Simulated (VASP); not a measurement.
```yaml
crystal:
  lattice:
    - [4.03375, 0.00000, 0.00000]
    - [0.00000, 4.03375, 0.00000]
    - [0.00000, 0.00000, 4.03375]
  atoms:
    - { symbol: Ba, position: [0.00000, 0.00000, 0.00000] }
    - { symbol: Ti, position: [0.50000, 0.50000, 0.50000] }
    - { symbol: O, position: [0.50000, 0.00000, 0.50000] }
    - { symbol: O, position: [0.00000, 0.50000, 0.50000] }
    - { symbol: O, position: [0.50000, 0.50000, 0.00000] }
```

These are PBE GGA, VASP's PBE PAW potentials (set 64) (plane waves; VASP) values and carry that method's errors. Settings: 600 eV cut-off, 8×8×8 Γ-centred mesh, Gaussian smearing of 0.050 eV, potentials Ba_sv Ti_sv O.

Unless said otherwise, spin-orbit coupling is left out, though it shifts the bands of the heavy elements here.

Each row applies one change to this cell, which was relaxed at other settings and keeps the small stress of the first row; at a fixed cut-off the stress holds a Pulay part, so it need not integrate to ΔE exactly. Stress is in GPa, positive when the cell is compressed; gaps are those on the k-mesh, and 0.00 means metallic.

| change | ΔE (meV/atom) | σxx | σyy | σzz | largest shear component, with its sign (GPa) | largest force (eV/Å) | gap (eV) |
|---|---|---|---|---|---|---|---|
| none | 0.0 | -0.24 | -0.24 | -0.24 | 0.00 | 0.000 | 1.70 |
| shear strain γ_xy = +0.5 % | 0.1 | -0.23 | -0.23 | -0.24 | -0.60 | 0.000 | 1.69 |
| shear strain γ_xy = -0.5 % | 0.1 | -0.23 | -0.23 | -0.24 | 0.60 | 0.000 | 1.69 |
| shear strain γ_xy = +1.0 % | 0.5 | -0.23 | -0.23 | -0.24 | -1.20 | 0.000 | 1.67 |
| shear strain γ_xy = -1.0 % | 0.5 | -0.23 | -0.23 | -0.23 | 1.20 | 0.000 | 1.68 |
| shear strain γ_xy = +1.5 % | 1.1 | -0.21 | -0.21 | -0.22 | -1.81 | 0.000 | 1.66 |
| shear strain γ_xy = -1.5 % | 1.1 | -0.21 | -0.21 | -0.22 | 1.81 | 0.000 | 1.66 |
| shear strain γ_xy = +2.0 % | 2.0 | -0.19 | -0.19 | -0.21 | -2.41 | 0.000 | 1.65 |
| shear strain γ_xy = -2.0 % | 2.0 | -0.19 | -0.19 | -0.21 | 2.41 | 0.000 | 1.65 |
| shear strain γ_xy = +2.5 % | 3.1 | -0.16 | -0.16 | -0.20 | -3.01 | 0.000 | 1.64 |
| shear strain γ_xy = -2.5 % | 3.1 | -0.16 | -0.16 | -0.20 | 3.01 | 0.000 | 1.64 |
| shear strain γ_xy = +3.0 % | 4.4 | -0.13 | -0.13 | -0.19 | -3.62 | 0.000 | 1.62 |
| shear strain γ_xy = -3.0 % | 4.4 | -0.13 | -0.13 | -0.19 | 3.62 | 0.000 | 1.62 |

Failed runs are left out, and for metals the shear rows, which the mesh's noise covers.

The compound is BaTiO3 in the cubic perovskite structure, the ideal cubic form; the compound distorts at low or room temperature.
